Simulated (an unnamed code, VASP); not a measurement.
# Mo4S (S/Mo(110)) in two plane-wave programs

Aim: how closely do two programs agree when they are given the same cell, functional and k mesh? Of the first pair: The structure shown is the start of the unnamed-code relaxation below; VASP solves that cell, so the two are compared at the walk's first step.

Calculated with the unnamed code; plane waves, with VASP 6.6.1 beside it; PBEsol and revPBE.

### 1. The starting structure

The cell holds 5 atoms: 4 Mo and 1 S. Cell: a = 2.728 Å, b = 2.728 Å, c = 26.752 Å, α = 90.0°, β = 90.0°, γ = 70.5°. Vacuum lies along c.

### 2. The unnamed code: relaxation, PBEsol

The unnamed code runs on its default PAW (the set named soft_2) files.

The two programs are compared at the cell with which this relaxation starts, whose forces are those of its first step.

input.yaml reads:

```yaml
crystal:
  lattice:
    - [2.2273863607, -1.575, 0.0]
    - [2.2273863607, 1.575, 0.0]
    - [0.0, 0.0, 26.7520369145]
  atoms:
    - { symbol: Mo, position: [0.0, 0.0, 0.3364229808] }
    - { symbol: Mo, position: [0.5, 0.5, 0.4196834206] }
    - { symbol: Mo, position: [0.0, 0.0, 0.5021591936] }
    - { symbol: Mo, position: [0.5, 0.5, 0.5807051095] }
    - { symbol: S, position: [0.0, 0.0, 0.6635770192] }
kpoints:
  mp_grid: { grid: [12, 12, 1] }
hamiltonian:
  xc: pbesol
scf:
  occupations: { method: fermi_dirac, width: 0.1 }
  convergence: { dr2_threshold: 1.0e-08 }
efield:
  axis: 3
  dipole_correction: true
  ramp_position: 0.97
  ramp_width: 0.06
relax:
  f_tol: 0.02
  max_steps: 60
  constraints: [{ sites: [0, 1] }]
output:
  bader: true
  write_potential: true
  write_density: true
  volumetric_format: npy
```

Run with:

```bash
dft run input.yaml --threads 4 --pin off --max-ram 6144MiB --backend cpu --events-out ev --progress --plain --runs-dir out
```

Numbers of over 12 decimals in the logs are rounded to 6 here.

The log of the run:

```text
Engine: dft, aarch64-unknown-linux-gnu
Pseudopotentials: kind: paw
Pseudopotential: Mo, paw, valence charge 14, recommended cutoff 420 eV (normal), Mo.paw
Pseudopotential: S, paw, valence charge 6, recommended cutoff 420 eV (normal), S.paw
Functional definition: PBEsol
  exchange = pbesol_x
  correlation = pbesol_c
Crystal: 5 atoms, lattice volume = 187.699 Å³
Basis set: ecut = 420 eV, 3751 PW (Γ), exchange–correlation on 40×40×360 points (8 copies of the dense FFT grid, shifted against one another)
Bands: 38, of which v1, the nominal top of the filled ones, is band 31 counted from 1 (30 counted from 0)
Symmetry: 4 space group operations
Space group: Cmm2 (ITA 35), of the structure as read, at distance tolerance 5.7e-5 Å
k-points: 43 of 144
Non-local potential: Mo, projectors of the file, l = 0: 3, l = 1: 2, l = 2: 2, l = 3: 1
Non-local potential: S, projectors of the file, l = 0: 2, l = 1: 2, l = 2: 2
PAW form: soft (Blöchl's): semilocal exchange-correlation on the pseudo side does not see the compensation charge
PAW frozen core: Mo, regenerated for the run's functional, and the local potential with it (the file was generated under x = pbe(κ = 0.804, μ = 0.219515), c = pbe(β = 0.066725))
PAW frozen core: S, regenerated for the run's functional, and the local potential with it (the file was generated under x = pbe(κ = 0.804, μ = 0.219515), c = pbe(β = 0.066725))
PAW one-centre angular grid: Mo, 590 points (default); XC on 64 Gauss nodes
PAW one-centre angular grid: S, 110 points (default); XC on 64 Gauss nodes
Initial density: superposition of atomic densities (neutral atoms: chi_scale 0, normalization atom), corrected by the library's trained network
Initial wavefunctions: pseudopotential atomic-orbital guess
Functional: x = pbesol(κ = 0.804, μ = 0.123457), c = pbesol(β = 0.046)
SCF iter   1: F=—  HF=-20472.794380 eV  |F-HF|=—  |Δ(HF+E_count)|=         —  Δρ=4.97e-3  dr2=7.18e-1  ethr=1.77e-3  p=-0.011 e·Å  D=-1.03e-2 V/Å  ΔV_dip=0.28 eV  dr2_dipole=2.56e-1  V_vac-E_F(+/−)=5.12/4.84 eV  ⟨swp⟩=8.5  Hψ=8344  notcnv=0
efield: sawtooth ramp at fractional position 0.9700 (set: `efield.ramp_position`, or a place that a band, a saddle search or an elastic batch's reference lends), width 0.0600; the density the first Hamiltonian is built on has a dipole p = -0.011 e·Å; the dipole correction subtracts the counter field D = -1.03e-2 V/Å, which shifts the + side's vacuum level by +0.28 eV against the − side's; the planar-averaged density in the ramp window peaks in size at 1.9e-5 e/Å³
preconditioner: auto → LDOS  [metal: Δε(μ)=0.029 eV  Ē_g=4.942 eV  σ=0.100 eV  W_gap=0.07  n_scr=18 (ndim 8)  ℏωp=14.8 eV  f_vac=0.535  D(μ)=4.23/eV (n_scr^D=16)  β→1.0]
SCF iter   2: F=—  HF=-20472.781047 eV  |F-HF|=—  |Δ(HF+E_count)|=   1.33e-2  Δρ=2.00e-3  dr2=2.14e-2  ethr=1.16e-3  p=-0.006 e·Å  D=-6.21e-3 V/Å  ΔV_dip=0.17 eV  dr2_dipole=1.41e-4  V_vac-E_F(+/−)=4.94/4.78 eV  ⟨swp⟩=1.9  Hψ=2143  notcnv=0
SCF iter   3: F=—  HF=-20472.779060 eV  |F-HF|=—  |Δ(HF+E_count)|=   1.99e-3  Δρ=6.53e-4  dr2=2.58e-3  ethr=3.45e-5  p=-0.007 e·Å  D=-6.48e-3 V/Å  ΔV_dip=0.17 eV  dr2_dipole=4.90e-6  V_vac-E_F(+/−)=4.96/4.79 eV  ⟨swp⟩=2.4  Hψ=2759  notcnv=0
SCF iter   4: F=—  HF=-20472.778742 eV  |F-HF|=—  |Δ(HF+E_count)|=   3.17e-4  Δρ=1.70e-4  dr2=1.88e-4  ethr=4.17e-6  p=-0.007 e·Å  D=-6.87e-3 V/Å  ΔV_dip=0.18 eV  dr2_dipole=2.75e-5  V_vac-E_F(+/−)=4.95/4.77 eV  ⟨swp⟩=2.6  Hψ=2809  notcnv=0
SCF iter   5: F=—  HF=-20472.778718 eV  |F-HF|=—  |Δ(HF+E_count)|=   2.38e-5  Δρ=4.34e-5  dr2=9.58e-6  ethr=3.03e-7  p=-0.007 e·Å  D=-6.88e-3 V/Å  ΔV_dip=0.18 eV  dr2_dipole=1.68e-6  V_vac-E_F(+/−)=4.95/4.76 eV  ⟨swp⟩=2.8  Hψ=2795  notcnv=0
SCF iter   6: F=—  HF=-20472.778735 eV  |F-HF|=—  |Δ(HF+E_count)|=   1.64e-5  Δρ=1.67e-5  dr2=1.74e-6  ethr=1.55e-8  p=-0.007 e·Å  D=-6.93e-3 V/Å  ΔV_dip=0.19 eV  dr2_dipole=1.43e-7  V_vac-E_F(+/−)=4.95/4.76 eV  ⟨swp⟩=2.7  Hψ=2857  notcnv=0
SCF iter   7: F=—  HF=-20472.778735 eV  |F-HF|=—  |Δ(HF+E_count)|=   7.73e-7  Δρ=6.40e-6  dr2=2.13e-7  ethr=2.80e-9  p=-0.007 e·Å  D=-6.98e-3 V/Å  ΔV_dip=0.19 eV  dr2_dipole=1.69e-9  V_vac-E_F(+/−)=4.95/4.76 eV  ⟨swp⟩=2.2  Hψ=2470  notcnv=0
SCF iter   8: F=—  HF=-20472.778735 eV  |F-HF|=—  |Δ(HF+E_count)|=   1.24e-8  Δρ=2.11e-6  dr2=1.55e-8  ethr=3.44e-10  p=-0.007 e·Å  D=-7.00e-3 V/Å  ΔV_dip=0.19 eV  dr2_dipole=3.66e-10  V_vac-E_F(+/−)=4.95/4.76 eV  ⟨swp⟩=2.9  Hψ=2930  notcnv=0
SCF iter   9: F=-20472.778735 eV  HF=-20472.778735 eV  |F-HF|=2.93e-9  |Δ(HF+E_count)|=   2.86e-8  Δρ=6.83e-7  dr2=1.76e-9  ethr=1.61e-11  p=-0.007 e·Å  D=-7.02e-3 V/Å  ΔV_dip=0.19 eV  dr2_dipole=3.89e-10  V_vac-E_F(+/−)=4.95/4.76 eV  ⟨swp⟩=9.9  Hψ=11796  notcnv=0
SCF 1 converged in 9 iterations: F = -20472.778735 eV  dr2 = 1.76e-9
[...]
SCF iter   8: F=-20473.213804 eV  HF=-20473.213804 eV  |F-HF|=1.68e-8  |Δ(HF+E_count)|=   8.77e-8  Δρ=1.27e-6  dr2=5.17e-9  ethr=1.61e-11  p=0.010 e·Å  D=9.57e-3 V/Å  ΔV_dip=-0.26 eV  dr2_dipole=9.98e-11  V_vac-E_F(+/−)=4.51/4.76 eV  ⟨swp⟩=11.0  Hψ=12961  notcnv=0
SCF 4 converged in 8 iterations: F = -20473.213804 eV  dr2 = 5.17e-9
relax step   4: F+E_penalty+E_count = -20473.21380425 eV  Δ(F+E_penalty+E_count) = -2.103e-2 eV  max|allowed force component| = 2.288e-2 eV/Å  Δτ_max = 0.0915 Å  (8 SCF iters, accepted)
SCF iter   1: F=—  HF=-20473.213964 eV  |F-HF|=—  |Δ(HF+E_count)|=         —  Δρ=5.80e-4  dr2=1.98e-3  ethr=1.54e-5  p=0.010 e·Å  D=9.57e-3 V/Å  ΔV_dip=-0.26 eV  dr2_dipole=3.38e-4  V_vac-E_F(+/−)=4.50/4.76 eV  ⟨swp⟩=2.2  Hψ=3058  notcnv=0
efield: sawtooth ramp at fractional position 0.9700 (set: `efield.ramp_position`, or a place that a band, a saddle search or an elastic batch's reference lends), width 0.0600; the density the first Hamiltonian is built on has a dipole p = 0.010 e·Å; the dipole correction subtracts the counter field D = 9.57e-3 V/Å, which shifts the + side's vacuum level by -0.26 eV against the − side's; the planar-averaged density in the ramp window peaks in size at 1.3e-6 e/Å³
preconditioner: auto → LDOS  [metal: Δε(μ)=0.012 eV  Ē_g=5.142 eV  σ=0.100 eV  W_gap=0.03  n_scr=18 (ndim 8)  ℏωp=14.8 eV  f_vac=0.546  D(μ)=3.70/eV (n_scr^D=16)  β→1.0]
SCF iter   2: F=—  HF=-20473.213848 eV  |F-HF|=—  |Δ(HF+E_count)|=   1.16e-4  Δρ=1.87e-4  dr2=1.72e-4  ethr=3.19e-6  p=0.010 e·Å  D=9.42e-3 V/Å  ΔV_dip=-0.25 eV  dr2_dipole=2.84e-5  V_vac-E_F(+/−)=4.51/4.76 eV  ⟨swp⟩=2.0  Hψ=2531  notcnv=0
SCF iter   3: F=—  HF=-20473.213828 eV  |F-HF|=—  |Δ(HF+E_count)|=   1.99e-5  Δρ=1.13e-4  dr2=4.73e-5  ethr=2.77e-7  p=0.010 e·Å  D=9.51e-3 V/Å  ΔV_dip=-0.25 eV  dr2_dipole=2.91e-7  V_vac-E_F(+/−)=4.51/4.76 eV  ⟨swp⟩=2.7  Hψ=3022  notcnv=0
SCF iter   4: F=—  HF=-20473.213775 eV  |F-HF|=—  |Δ(HF+E_count)|=   5.29e-5  Δρ=1.99e-5  dr2=9.77e-7  ethr=7.64e-8  p=0.010 e·Å  D=9.44e-3 V/Å  ΔV_dip=-0.25 eV  dr2_dipole=1.08e-7  V_vac-E_F(+/−)=4.51/4.76 eV  ⟨swp⟩=3.0  Hψ=3188  notcnv=0
SCF iter   5: F=—  HF=-20473.213849 eV  |F-HF|=—  |Δ(HF+E_count)|=   7.38e-5  Δρ=2.98e-6  dr2=4.79e-8  ethr=1.58e-9  p=0.010 e·Å  D=9.46e-3 V/Å  ΔV_dip=-0.25 eV  dr2_dipole=6.53e-9  V_vac-E_F(+/−)=4.51/4.76 eV  ⟨swp⟩=2.9  Hψ=3216  notcnv=0
SCF iter   6: F=-20473.213849 eV  HF=-20473.213849 eV  |F-HF|=1.08e-8  |Δ(HF+E_count)|=   2.55e-8  Δρ=9.85e-7  dr2=2.84e-9  ethr=1.61e-11  p=0.010 e·Å  D=9.46e-3 V/Å  ΔV_dip=-0.25 eV  dr2_dipole=9.63e-10  V_vac-E_F(+/−)=4.51/4.76 eV  ⟨swp⟩=10.6  Hψ=12674  notcnv=0
SCF 5 converged in 6 iterations: F = -20473.213849 eV  dr2 = 2.84e-9
relax step   5: F+E_penalty+E_count = -20473.21384914 eV  Δ(F+E_penalty+E_count) = -4.489e-5 eV  max|allowed force component| = 8.183e-3 eV/Å  Δτ_max = 0.0069 Å  (6 SCF iters, accepted)
NSCF: frozen V_eff on 43 k-points
the band table was solved once a step of the walk had ended and its energy, with any forces and stress, was formed, with the checks that follow a solve (7198 applications of the Hamiltonian). They found nothing against the state; the energy, forces and stress were not computed again (output.eigenvalues in the input reference)
WARN: The output density's exchange-correlation potential varies sharply where the density is thin. Do not read a vacuum level from v_tot or v_xc, or from such a field of the output density. On a cell that repeats whose density bears no net charge and no dipole along the vacuum's axis use v_es (v_loc + v_h of the components); under efield.dipole_correction with no amplitude use v_es + v_field, which holds any externa [...]
SCF converged after 6 iterations
Free energy (F): -20473.213849 eV
Harris-Foulkes:  -20473.213849 eV  (|F-HF|=1.08e-8)
Internal energy: -20473.088010 eV  (E = F + TS)
E sigma→0 (E₀):  -20473.150930 eV
Entropy (-TS):   -0.125839 eV (-25.168 meV/atom)
Fermi energy:    5.175323 eV
Dipole field:    D = 0.009419 V/Å  (p = 0.009771 e·Å, saw-weighted, corrected)
Work function:   Φ+ = 4.5063 eV   Φ− = 4.7583 eV
Levels:          The Fermi level and band energies are counted from a zero that moves with the ramp; work functions are not
--- Per-component energies (eV) ---
  E_band       = -1127.183655
  E_kinetic    = 1870.265979
  E_local      = -91982.921841  (includes V_loc(G=0)·N_el)
  E_nonlocal   = 608.957189
  E_hartree    = 44980.893802
  E_xc         = -824.566525
  E_vxc        = -999.682186  (∫ρ·V_xc dr)
  E_paw        = -13159.646813  (= ΣΔE_a)
  E_vpaw       = -585.917352  (= ΣTr[D̂ρ^β])
  E_aug_tail   = 0.000154  (compensation charges beyond the density's cutoff)
  E_efield     = 0.000046  (sawtooth field / dipole correction)
  E_vefield    = 0.325027  (∫n·V_field dr)
  E_ewald      = 38033.030853
  E_core_change = 0.899147  (= ΣΔE_core)
  E_smearing   = -0.125839  (= −TS)
  E_closure    = -0.000000  (closes the sum)
  Σ components = -20473.213849   (vs F -20473.213849, Δ=0.00e0)
--- Forces (eV/Å), atoms counted from 1 ---
  atom   1  Mo     0.00000000     0.00000000     0.93667393
  atom   2  Mo     0.00000000     0.00000000    -0.92386808
  atom   3  Mo     0.00000000     0.00000000    -0.00818327
  atom   4  Mo     0.00000000     0.00000000    -0.00402035
  atom   5  S      0.00000000     0.00000000    -0.00058873
  max |Σ_I F_I| component: 1.35e-5 eV/Å
--- Band table (eV; the first three rows and the last of 43) ---
  k-point 0: bands = [... 27 lower, 3.5924, 3.7842, 4.3981, 4.5244, 5.6423, 6.0861, 6.3379, 6.3619, ... 3 higher]
  k-point 1: bands = [... 27 lower, 3.5709, 3.9070, 4.1241, 4.7534, 5.3841, 5.6305, 6.0822, 6.3304, ... 3 higher]
  k-point 2: bands = [... 27 lower, 3.3345, 3.5833, 4.3622, 4.6802, 5.1676, 5.4875, 5.7107, 6.1262, ... 3 higher]
  k-point 42: bands = [... 27 lower, 4.2139, 4.2518, 5.1266, 5.8434, 6.2430, 6.2516, 6.7482, 7.7545, ... 3 higher]
--- Relaxed structure (5 steps of the walk, 5 accepted, 0 SCFs on fresh bases) ---
  F+E_penalty+E_count = -20473.21384914 eV   max|allowed force component| = 8.183e-3 eV/Å
  atoms:
    - { symbol: Mo, position: [0.0, 0.0, 0.3364229808] }
    - { symbol: Mo, position: [0.5, 0.5, 0.4196834206] }
    - { symbol: Mo, position: [0.0, 0.0, 0.501281] }
    - { symbol: Mo, position: [0.5, 0.5, 0.585038] }
    - { symbol: S, position: [0.0, 0.0, 0.652757] }
--- Bader charges: 5 sites ---
  site symbol  charge [e]  shift [e]
     0     Mo     -0.0610     0.0000
     1     Mo      0.0670     0.0000
     2     Mo      0.0227     0.0000
     3     Mo      0.4409     0.0007
     4      S     -0.4696     0.0007
  estimated error of the sums over rays = 5.7e-4 e
```

Run time: 39 s. Hardware: 4 threads of Arm Neoverse V2, shared host; peak memory 0.58 GiB.

In the SCF lines HF is the Harris–Foulkes energy and dr2 the Hartree energy of the density residual, in eV; the loop may stop once dr2 is under the threshold and the program's other checks hold. Hψ counts applications of the Hamiltonian.

(Part 1 of 3 ends here.)

[Lines on the potential files, build, host, timing and source positions are cut from VASP's logs without a mark.]

[Logs are printed without paths, hosts, clocks, repeated set-up lines and the standing remarks that a program may print on its own settings, such as how far it seeks lower states.]

[Hosts, paths, dates, database ids (printed as entryN), source tags and the programs' standing remarks are cut or masked in the printed files.]

[VASP runs that did not converge can be left out without a line of their own.]
